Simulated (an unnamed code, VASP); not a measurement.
## CdS: VASP beside the unnamed code

One calculation is typed for both programs; each brings its own data sets. How far apart do they land? The cell is taken from a series of runs on this material, whose earlier steps may have relaxed, scaled, displaced or heated it; both programs get it as it stands.

Program: the unnamed code. Level of theory: plane waves, with VASP 6.6.1 beside it; PBE. Results are calculated unless marked as measured.

## Step 1: Set-up

The cell holds 2 atoms: 1 Cd and 1 S. Cell: a = 4.123 Å, b = 4.123 Å, c = 23.800 Å, α = 90.0°, β = 90.0°, γ = 120.0°. Vacuum lies along c.

## Step 2: VASP: zone-centre phonons, PBE, pair 1

Second derivatives magnify differences that forces hide, and they need a tight electronic threshold.

Lines of VASP's logs that name or quote its potential files are left out.

File INCAR:

```
SYSTEM = CdS
PREC = Accurate
ENCUT = 500
EDIFF = 1E-08
NELM = 120
ISMEAR = 0
SIGMA = 0.01
LREAL = .FALSE.
ALGO = Normal
GGA = PE
NBANDS = 15
LORBIT = 11
LWAVE = .FALSE.
LCHARG = .FALSE.
ISIF = 2
IBRION = 8
LASPH = .TRUE.
GGA_COMPAT = .FALSE.
EFERMI = MIDGAP
NELMDL = -8
KPAR = 2
```

File POSCAR:

```
CdS
1.0
    4.1226453208      0.0000000000      0.0000000000
   -2.0613226604      3.5703155786      0.0000000000
    0.0000000000      0.0000000000     23.8000000000
Cd S
1 1
Direct
    0.3333333333      0.6666666667      0.4201680672
    0.6666666666      0.3333333334      0.4201680672
```

File KPOINTS:

```
Automatic mesh
0
Gamma
9 9 1
0 0 0
```

PAW data sets: Cd and S (PBE family, release 64).

Started as:

```sh
$ mpirun -np 2 vasp_std
```

Numbers of over 12 decimals in the logs are rounded to 6 here.

The log of the run:

```text
[banner, memory and clock lines left out]
running    2 mpi-ranks, on    1 nodes
 distrk:  each k-point on    1 cores,    2 groups
 distr:  one band on    1 cores,    1 groups

 POSCAR found type information on POSCAR CdS
 POSCAR found :  2 types and       2 ions
 LDA part: xc-table for (Slater+PW92), standard interpolation
 POSCAR, INCAR and KPOINTS ok, starting setup
 FFT: planning ... GRIDC
 FFT: planning ... GRID_SOFT
 FFT: planning ... GRID
 WAVECAR not read
 entering main loop
       N       E                     dE             d eps       ncg     rms          rms(c)
DAV:   1     0.146343147740E+03    0.14634E+03   -0.53003E+03   360   0.781E+02
DAV:   2     0.103483257624E+02   -0.13599E+03   -0.12497E+03   473   0.190E+02
DAV:   3    -0.591679957325E+01   -0.16265E+02   -0.16042E+02   381   0.801E+01
DAV:   4    -0.632081106154E+01   -0.40401E+00   -0.40323E+00   486   0.131E+01
DAV:   5    -0.632633931356E+01   -0.55283E-02   -0.55282E-02   402   0.147E+00
DAV:   6    -0.632653190873E+01   -0.19260E-03   -0.19256E-03   486   0.274E-01
DAV:   7    -0.632654054260E+01   -0.86339E-05   -0.86338E-05   458   0.531E-02
DAV:   8    -0.632654098031E+01   -0.43770E-06   -0.43762E-06   479   0.117E-02    0.920E+00
DAV:   9    -0.560018578200E+01    0.72636E+00   -0.15279E+00   507   0.142E+01    0.692E+00
DAV:  10    -0.557761803672E+01    0.22568E-01   -0.61603E-01   451   0.501E+00    0.199E+00
DAV:  11    -0.556428173747E+01    0.13336E-01   -0.11221E-01   452   0.380E+00    0.562E-01
DAV:  12    -0.556433868693E+01   -0.56949E-04   -0.97277E-03   458   0.122E+00    0.132E-01
DAV:  13    -0.556445395780E+01   -0.11527E-03   -0.44739E-04   465   0.245E-01    0.725E-02
DAV:  14    -0.556454521681E+01   -0.91259E-04   -0.19072E-04   458   0.887E-02    0.255E-02
[...]
DAV:  21    -0.556493709005E+01   -0.16335E-04   -0.63356E-07   409   0.635E-03    0.715E-04
DAV:  22    -0.556494374609E+01   -0.66560E-05   -0.16094E-07   444   0.140E-03    0.228E-04
DAV:  23    -0.556494547855E+01   -0.17325E-05   -0.33930E-08   387   0.525E-04    0.277E-04
DAV:  24    -0.556494612095E+01   -0.64240E-06   -0.11602E-08   366   0.311E-04    0.101E-04
DAV:  25    -0.556494636992E+01   -0.24897E-06   -0.46423E-09   359   0.161E-04    0.820E-05
DAV:  26    -0.556494640273E+01   -0.32808E-07   -0.90708E-11   292   0.110E-04    0.196E-05
DAV:  27    -0.556494641863E+01   -0.15902E-07    0.34840E-11   292   0.394E-05    0.422E-06
DAV:  28    -0.556494641961E+01   -0.98044E-09    0.22886E-10   341   0.143E-05
   1 F= -.55649464E+01 E0= -.55649464E+01  d E =0.000000E+00
 Linear response reoptimize wavefunctions to high precision
DAV:   1    -0.556494642061E+01   -0.99703E-09    0.24427E-10   264   0.710E-06
DAV:   2    -0.556494642059E+01    0.16371E-10    0.25463E-10   348   0.265E-06
 Linear response DOF=           4
 Linear response progress:
  Degree of freedom:   1/  4
       N       E                     dE             d eps       ncg     rms          rms(c)
RMM:   1    -0.432003792648E+00   -0.43200E+00   -0.22306E-01  2148   0.347E+00
RMM:   2    -0.430401393158E+00    0.16024E-02   -0.30514E-03  1993   0.423E-01    0.198E-01
RMM:   3    -0.430127233814E+00    0.27416E-03   -0.69953E-05  1928   0.616E-02    0.116E-01
RMM:   4    -0.429795973813E+00    0.33126E-03   -0.25712E-05  2093   0.407E-02    0.839E-03
RMM:   5    -0.429795868062E+00    0.10575E-06   -0.47997E-07  2030   0.405E-03    0.349E-03
RMM:   6    -0.429821950494E+00   -0.26082E-04   -0.41998E-07  2163   0.375E-03    0.599E-04
RMM:   7    -0.429818375031E+00    0.35755E-05    0.25949E-09  2334   0.555E-04    0.245E-04
RMM:   8    -0.429818299245E+00    0.75786E-07   -0.26795E-08  2127   0.591E-04    0.592E-05
RMM:   9    -0.429818243215E+00    0.56030E-07    0.16839E-08  2257   0.675E-05    0.340E-05
RMM:  10    -0.429818108822E+00    0.13439E-06   -0.32257E-09  2183   0.583E-05    0.602E-06
RMM:  11    -0.429818119753E+00   -0.10931E-07    0.10189E-08  2404   0.183E-05    0.287E-06
RMM:  12    -0.429818125797E+00   -0.60442E-08   -0.46403E-09  2188   0.136E-05    0.122E-06
 first order change of Fermi-energy  -0.73319E+00
 force on displaced ion       1 direction 1 : -11.032   0.000   0.000
 Linear response progress:
  Degree of freedom:   2/  4
       N       E                     dE             d eps       ncg     rms          rms(c)
RMM:   1    -0.448777252691E+00   -0.44878E+00   -0.22311E-01   629   0.341E+00
RMM:   2    -0.449642380233E+00   -0.86513E-03   -0.24328E-03   595   0.372E-01    0.652E-02
RMM:   3    -0.449253178349E+00    0.38920E-03   -0.66043E-05   668   0.511E-02    0.421E-02
RMM:   4    -0.448753584969E+00    0.49959E-03   -0.53686E-05   682   0.360E-02    0.715E-03
RMM:   5    -0.448772858123E+00   -0.19273E-04   -0.19002E-06   672   0.829E-03    0.263E-03
RMM:   6    -0.448807946068E+00   -0.35088E-04   -0.61762E-07   687   0.333E-03    0.133E-03
RMM:   7    -0.448842033734E+00   -0.34088E-04   -0.22336E-06   689   0.495E-03    0.916E-04
RMM:   8    -0.448845755190E+00   -0.37215E-05   -0.61417E-08   669   0.106E-03    0.575E-04
RMM:   9    -0.448843674017E+00    0.20812E-05   -0.37130E-07   715   0.202E-03    0.515E-04
RMM:  10    -0.448845345436E+00   -0.16714E-05   -0.23938E-07   720   0.119E-03    0.189E-04
RMM:  11    -0.448847232204E+00   -0.18868E-05   -0.17642E-07   733   0.852E-04    0.938E-05
RMM:  12    -0.448847014299E+00    0.21790E-06   -0.56649E-09   720   0.178E-04    0.794E-05
RMM:  13    -0.448846539407E+00    0.47489E-06   -0.15411E-10   735   0.212E-04    0.210E-05
RMM:  14    -0.448846274759E+00    0.26465E-06    0.16028E-08   740   0.111E-04    0.251E-05
RMM:  15    -0.448846492259E+00   -0.21750E-06    0.16830E-08   736   0.787E-05    0.126E-05
RMM:  16    -0.448846491425E+00    0.83490E-09    0.17477E-08   726   0.298E-05    0.106E-05
 first order change of Fermi-energy  -0.14033E-02
 force on displaced ion       1 direction 3 :   0.000  -0.000   0.376
 Linear response progress:
  Degree of freedom:   3/  4
       N       E                     dE             d eps       ncg     rms          rms(c)
RMM:   1    -0.107667723766E+00   -0.10767E+00    0.57016E-02  2926   0.193E+00
RMM:   2    -0.106679868781E+00    0.98785E-03   -0.49191E-03  2097   0.444E-01    0.241E-01
RMM:   3    -0.107048966187E+00   -0.36910E-03   -0.38022E-04  1859   0.113E-01    0.124E-01
RMM:   4    -0.107502622505E+00   -0.45366E-03   -0.17901E-04  2046   0.662E-02    0.212E-02
RMM:   5    -0.107517446949E+00   -0.14824E-04   -0.89258E-06  2184   0.148E-02    0.920E-03
RMM:   6    -0.107499770299E+00    0.17677E-04   -0.28182E-07  2125   0.480E-03    0.502E-03
RMM:   7    -0.107514101754E+00   -0.14331E-04    0.13909E-06  2033   0.226E-03    0.827E-04
RMM:   8    -0.107514105223E+00   -0.34690E-08    0.28878E-07  2207   0.570E-04    0.158E-04
RMM:   9    -0.107514055368E+00    0.49855E-07   -0.99529E-08  2209   0.287E-04    0.444E-05
RMM:  10    -0.107514405791E+00   -0.35042E-06   -0.56588E-08  2181   0.659E-05    0.333E-05
RMM:  11    -0.107514539480E+00   -0.13369E-06    0.41870E-08  2171   0.512E-05    0.876E-06
RMM:  12    -0.107514532125E+00    0.73552E-08    0.10658E-08  2222   0.206E-05    0.348E-06
 first order change of Fermi-energy   0.73312E+00
 force on displaced ion       2 direction 1 : -11.029   0.000   0.000
 Linear response progress:
  Degree of freedom:   4/  4
       N       E                     dE             d eps       ncg     rms          rms(c)
RMM:   1    -0.135670089475E+00   -0.13567E+00    0.48984E-03   804   0.168E+00
RMM:   2    -0.132736082343E+00    0.29340E-02   -0.44049E-03   583   0.356E-01    0.626E-02
RMM:   3    -0.132917120280E+00   -0.18104E-03   -0.24924E-04   658   0.858E-02    0.487E-02
RMM:   4    -0.133003724860E+00   -0.86605E-04   -0.29839E-05   672   0.246E-02    0.329E-02
RMM:   5    -0.133075411348E+00   -0.71686E-04   -0.17049E-05   670   0.173E-02    0.625E-03
RMM:   6    -0.133064060827E+00    0.11351E-04   -0.22318E-07   674   0.264E-03    0.361E-03
RMM:   7    -0.133038230585E+00    0.25830E-04   -0.13514E-06   693   0.372E-03    0.250E-03
RMM:   8    -0.133034114600E+00    0.41160E-05   -0.13404E-07   699   0.101E-03    0.218E-03
RMM:   9    -0.133030357287E+00    0.37573E-05   -0.51345E-07   703   0.158E-03    0.779E-04
RMM:  10    -0.133031892293E+00   -0.15350E-05   -0.55764E-08   692   0.471E-04    0.774E-04
RMM:  11    -0.133032554737E+00   -0.66244E-06   -0.51933E-08   708   0.546E-04    0.223E-04
RMM:  12    -0.133031575106E+00    0.97963E-06    0.33316E-09   743   0.345E-04    0.218E-04
RMM:  13    -0.133031218605E+00    0.35650E-06    0.12906E-07   704   0.146E-04    0.143E-04
RMM:  14    -0.133031302891E+00   -0.84286E-07    0.27638E-07   743   0.116E-04    0.300E-05
RMM:  15    -0.133031311064E+00   -0.81725E-08    0.21557E-07   708   0.453E-05    0.263E-05
RMM:  16    -0.133031326881E+00   -0.15817E-07    0.12412E-07   685   0.362E-05    0.138E-06
RMM:  17    -0.133031314636E+00    0.12245E-07    0.12858E-07   645   0.218E-05    0.455E-06
RMM:  18    -0.133031299103E+00    0.15533E-07    0.17810E-08   650   0.206E-05    0.107E-06
RMM:  19    -0.133031303206E+00   -0.41030E-08    0.29914E-08   588   0.174E-05    0.110E-06
 first order change of Fermi-energy  -0.23090E-03
 force on displaced ion       2 direction 3 :  -0.000   0.000   0.370
 Linear response finished
```

OUTCAR, selected parts (step 2):

```text
ion  position               nearest neighbor table
   1  0.333  0.667  0.420-   2 2.38   2 2.38   2 2.38
   2  0.667  0.333  0.420-   1 2.38   1 2.38   1 2.38

  LATTYP: Found a hexagonal cell.
 ALAT       =     4.1226453208
 C/A-ratio  =     5.7729923746

 Subroutine GETGRP returns: Found 12 space group operations
 (whereof  6 operations were pure point group operations)

The static configuration has the point symmetry C_3v.
 The point group associated with its full space group is D_3h.

 Found     12 irreducible k-points:

   k-points           NKPTS =     12   k-points in BZ     NKDIM =     12   number of bands    NBANDS=     15

   dimension x,y,z NGX =    30 NGY =   30 NGZ =  180
   dimension x,y,z NGXF=    60 NGYF=   60 NGZF=  360

   ENCUT  =  500.0 eV  36.75 Ry    6.06 a.u.   7.52  7.52 43.39*2*pi/ulx,y,z

   NELECT =      18.0000    total number of electrons

 k-points in reciprocal lattice and weights: Automatic mesh
   0.00000000  0.00000000  0.00000000       0.012
   0.11111111  0.00000000  0.00000000       0.074
   0.22222222  0.00000000  0.00000000       0.074
   0.33333333  0.00000000  0.00000000       0.074
   0.44444444  0.00000000  0.00000000       0.074
   0.11111111  0.11111111  0.00000000       0.074
   0.22222222  0.11111111  0.00000000       0.148
   0.33333333  0.11111111  0.00000000       0.148
   0.44444444  0.11111111  0.00000000       0.074
   0.22222222  0.22222222  0.00000000       0.074
   0.33333333  0.22222222  0.00000000       0.148
   0.33333333  0.33333333  0.00000000       0.025

 average (electrostatic) potential at core
       1 -45.3388       2 -94.8298

  Total        2.6504405      2.6504405     -0.0105373      0.0000000      0.0000000     -0.0000000
  in kB       12.1218556     12.1218556     -0.0481924      0.0000000      0.0000000     -0.0000000
  external PRESSURE =       8.0651729 kB  Pullay stress =       0.0000000 kB

  energy-cutoff  :      500.00
  volume of cell :      350.32
      direct lattice vectors                 reciprocal lattice vectors
     4.122645321  0.000000000  0.000000000     0.242562705  0.140043643  0.000000000
    -2.061322660  3.570315579  0.000000000     0.000000000  0.280087286  0.000000000
     0.000000000  0.000000000 23.800000000     0.000000000  0.000000000  0.042016807

 POSITION                                       TOTAL-FORCE (eV/Angst)
 -----------------------------------------------------------------------------------
     -0.00000      2.38021     10.00000        -0.000000     -0.000000      0.000000
      2.06132      1.19011     10.00000         0.000000      0.000000     -0.000000
 -----------------------------------------------------------------------------------
    total drift:                               -0.000000     -0.000000      0.000069

 Eigenvectors and eigenvalues of the dynamical matrix
 ----------------------------------------------------

   1 f  =   10.394581 THz    65.311077 2PiTHz  346.725891 cm-1    42.988512 meV
             X         Y         Z           dx          dy          dz
     -0.000000  2.380210 10.000000    -0.471157   -0.000000   -0.000000
      2.061323  1.190105 10.000000     0.882049    0.000000    0.000000

   2 f  =   10.394581 THz    65.311077 2PiTHz  346.725891 cm-1    42.988512 meV
             X         Y         Z           dx          dy          dz
     -0.000000  2.380210 10.000000    -0.000000   -0.471157    0.000000
      2.061323  1.190105 10.000000    -0.000000    0.882049    0.000000

   3 f  =    0.006719 THz     0.042215 2PiTHz    0.224112 cm-1     0.027786 meV
             X         Y         Z           dx          dy          dz
     -0.000000  2.380210 10.000000     0.000000    0.000000   -0.880409
      2.061323  1.190105 10.000000    -0.000000    0.000000   -0.474215

   4 f/i=    0.000544 THz     0.003418 2PiTHz    0.018146 cm-1     0.002250 meV
             X         Y         Z           dx          dy          dz
     -0.000000  2.380210 10.000000     0.882049    0.000000   -0.000000
      2.061323  1.190105 10.000000     0.471157    0.000000    0.000000

   5 f/i=    0.000544 THz     0.003418 2PiTHz    0.018146 cm-1     0.002250 meV
             X         Y         Z           dx          dy          dz
     -0.000000  2.380210 10.000000    -0.000000    0.882049    0.000000
      2.061323  1.190105 10.000000    -0.000000    0.471157    0.000000

   6 f/i=    1.907448 THz    11.984852 2PiTHz   63.625632 cm-1     7.888569 meV
             X         Y         Z           dx          dy          dz
     -0.000000  2.380210 10.000000     0.000000    0.000000   -0.474215
      2.061323  1.190105 10.000000    -0.000000    0.000000    0.880409

 ELASTIC MODULI CONTR FROM IONIC RELAXATION (kBar)
 Direction    XX          YY          ZZ          XY          YZ          ZX
 --------------------------------------------------------------------------------
 XX         -78.6527     78.6527      0.0000      0.0000     -0.0000      0.0000
 YY          78.6527    -78.6527      0.0000     -0.0000      0.0000      0.0000
 ZZ           0.0000      0.0000      0.0000      0.0000      0.0000      0.0000
 XY           0.0000     -0.0000      0.0000    -78.6527      0.0000      0.0000
 YZ          -0.0000      0.0000      0.0000      0.0000     -0.0000      0.0000
 ZX           0.0000      0.0000      0.0000      0.0000      0.0000      0.0000
 --------------------------------------------------------------------------------
```

(Part 1 of 3 ends here.)

[Lines on the potential files, build, host, timing and source positions are cut from VASP's logs without a mark.]

[Logs are printed without paths, hosts, clocks, repeated set-up lines and the standing remarks that a program may print on its own settings, such as how far it seeks lower states.]

[Hosts, paths, dates, database ids (printed as entryN), source tags and the programs' standing remarks are cut or masked in the printed files.]

[VASP runs that did not converge can be left out without a line of their own.]
